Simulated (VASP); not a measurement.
All values below come from PBE GGA with D3 dispersion (Becke-Johnson damping), VASP's PBE PAW potentials (set 64) (plane waves; VASP 6.6.1).

A VASP calculation is set up with these files.

File POSCAR:
```
Sr
1
    0.0000000000     2.9897044546     2.9897044546
    2.9897044546     0.0000000000     2.9897044546
    2.9897044546     2.9897044546     0.0000000000
Sr
1
Direct
  1.0000000000   0.0000000000   0.0000000000
```

### INCAR
```
ALGO = Normal
EDIFF = 1E-7
ENCUT = 520
GGA = PE
ISIF = 2
ISMEAR = 0
IVDW = 12
LASPH = .TRUE.
LCHARG = .FALSE.
LMAXMIX = 4
LREAL = .FALSE.
LWAVE = .FALSE.
NELM = 100
PREC = Accurate
SIGMA = 0.05
SYSTEM = Sr
```

**KPOINTS**
```
Automatic mesh
0
Gamma
8 8 8
0 0 0
```

POTCAR, in this order: Sr_sv (PBE.64 set). Program: vasp_std.

Q: Estimate the energy per atom (σ→0), dispersion energy, band gap (on the k-mesh).

A: 
* **energy per atom (σ→0)**: -1.843 eV/atom
* **dispersion energy**: -0.201 eV
* **band gap (on the k-mesh)**: none (metal, semimetal or under 0.01 eV)

File OSZICAR:
```
...
DAV:   7    -0.164231572680E+01   -0.81606E-04   -0.10947E-02   604   0.144E+00    0.286E-01
DAV:   8    -0.164231476418E+01    0.96261E-06   -0.18041E-03   813   0.260E-01    0.134E-01
DAV:   9    -0.164232999220E+01   -0.15228E-04   -0.20432E-05   709   0.521E-02    0.371E-02
DAV:  10    -0.164234441253E+01   -0.14420E-04   -0.11986E-05   670   0.372E-02    0.405E-02
DAV:  11    -0.164234368032E+01    0.73220E-06   -0.65859E-07   721   0.824E-03    0.130E-02
DAV:  12    -0.164234298148E+01    0.69884E-06   -0.27240E-07   636   0.450E-03    0.473E-03
DAV:  13    -0.164234305458E+01   -0.73106E-07   -0.94451E-09   320   0.991E-04
   1 F= -.18432545E+01 E0= -.18426772E+01  d E =-.115466E-02
```

The compound is Sr in the fcc structure. This cell is one point of a volume scan, at 1.03 of the reference volume.
